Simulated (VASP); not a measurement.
Ga2SnSe:

```
CELL_PARAMETERS angstrom
3.52296 -1.88156 0.00000
3.52296 1.88156 0.00000
-0.46840 0.00000 6.73344
ATOMIC_POSITIONS crystal
Ga 0.64839 0.64839 0.19653
Ga 0.34069 0.34069 0.77820
Sn 0.00351 0.00351 0.97161
Se 0.33901 0.33901 0.40446
```

The cell was built by a generator and needn't be a form met in nature.

- Program: VASP 6.6.1
- Task: relaxation of cell and atoms
- Functional: PBE
- Potentials or basis: VASP PAW PBE potentials, release 64 (Ga_d, Sn_d, Se)
- Cutoff: 520 eV
- k mesh: 5 × 5 × 3
- Occupations: gaussian, width 0.15 eV
- Spin: no spin polarisation

At the start: pressure 10.8 GPa; volume 22.32 Å³/atom.

Task: Where does the relaxation end?

Result: Over 17 steps the energy falls by 240.3 meV/atom and the volume is 25.17 Å³/atom (+12.8 %); space group Cm (No. 8, to 0.05 Å).

The path:
```csv
step,energy change (eV),largest force (eV/Å),pressure (GPa),volume (Å³)
1,0.0000,2.2154,10.79,89.27
2,-0.7197,0.6411,-2.77,109.91
3,-0.7421,0.8420,-1.22,105.53
4,-0.7425,0.7491,-1.75,106.01
5,-0.8274,0.5194,-1.02,103.57
6,-0.8721,0.2881,1.58,98.81
7,-0.8784,0.3068,1.08,100.13
8,-0.9385,0.1572,0.51,100.82
9,-0.9529,0.2370,0.44,101.20
10,-0.9535,0.2440,-0.15,101.29
11,-0.9535,0.1780,0.14,101.27
12,-0.9589,0.0712,0.33,101.54
13,-0.9595,0.1054,-0.14,101.70
14,-0.9595,0.1355,-0.04,101.65
15,-0.9596,0.1019,-0.29,101.68
16,-0.9613,0.0520,-0.38,100.91
17,-0.9612,0.0446,0.19,100.67
```

Final structure:
```
Ga Sn Se
1.0
     3.46746   -1.93599    0.12665
     3.46746    1.93599    0.12665
    -0.24446    0.00000    7.48947
Ga Sn Se
2 1 1
Direct
  0.66429 0.66429 0.22795
  0.33251 0.33251 0.74550
  0.00247 0.00247 0.96471
  0.33233 0.33233 0.41265
```

Caveat: the k mesh is coarse (spacing up to 0.38 Å⁻¹), so the values aren't converged; the relaxation stopped at a loose force limit of 0.08 eV/Å, so its end isn't a converged minimum.

The PBE cell relaxation behind this (4 atoms in its input) took 4.8 min (wall time) on one MPI rank of Intel Xeon Platinum 8259CL (Skylake/Cascade Lake). Command: `mpirun -np 1 vasp_std > vasp.out`. The host was shared, so the time is rough.
